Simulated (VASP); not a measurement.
VASP runs on SrO (rock salt) share one base input (PBE GGA, plane waves, VASP's PBE PAW potentials (set 64)) and change the settings named in each case.

### POSCAR
```
SrO
1
    0.0000000000     2.5739230000     2.5495790000
    2.5541340000     0.0000000000     2.5495790000
    2.5541340000     2.5739230000     0.0000000000
Sr O
1 1
Direct
  0.0000000000   0.0000000000   0.0000000000
  0.4960160000   0.5039840000   0.5039840000
```

**INCAR**
```
# general
SYSTEM  = SrO
PREC    = Accurate
ENCUT   = 520   # plane-wave cut-off (eV)
LREAL   = .FALSE.   # projection in real space or not
LASPH   = .TRUE.

# electronic loop
EDIFF   = 1E-6
NELM    = 100
ALGO    = Normal
LMAXMIX = 4

# smearing
ISMEAR  = 0   # Gaussian
SIGMA   = 0.05   # width (eV)

# functional
GGA     = PE   # PBE

# ions
ISIF    = 2   # forces and stress, cell fixed

# output
LWAVE   = .FALSE.
LCHARG  = .FALSE.
```

File KPOINTS:
```
Automatic mesh
0
Gamma
8 8 8
0 0 0
```

POTCAR, in this order: Sr_sv O (PBE.64 set). Program: vasp_std.

```json
[
 {"change": "base run", "E(σ→0) (eV/atom)": "-6.0139", "pressure (GPa)": "4.82"},
 {"change": "ENCUT = 800, POTCAR Sr_sv O_h (PBE.64 set)", "E(σ→0) (eV/atom)": "-6.0161", "pressure (GPa)": "?"},
 {"change": "POTCAR Sr_sv O_s (PBE.64 set)", "E(σ→0) (eV/atom)": "-6.0158", "pressure (GPa)": "4.79"},
 {"change": "ENCUT = 800", "E(σ→0) (eV/atom)": "-6.0169", "pressure (GPa)": "4.82"}
]
```

### Question
What belongs in the gaps?

### Answer

- ENCUT = 800, POTCAR Sr_sv O_h (PBE.64 set), pressure (GPa): 3.14

Energies of different potentials or functionals have different zeros.

Left out are runs that ran out of time, are held back, or changed the cell or the kind of run, fixed moments of cells without a moment, rows past the twelfth, gaps on odd meshes, pressures of charged cells and columns that move by less than the noise.

The compound is SrO in the rock salt structure. The cell was not relaxed at this level, it is distorted from the ideal structure.
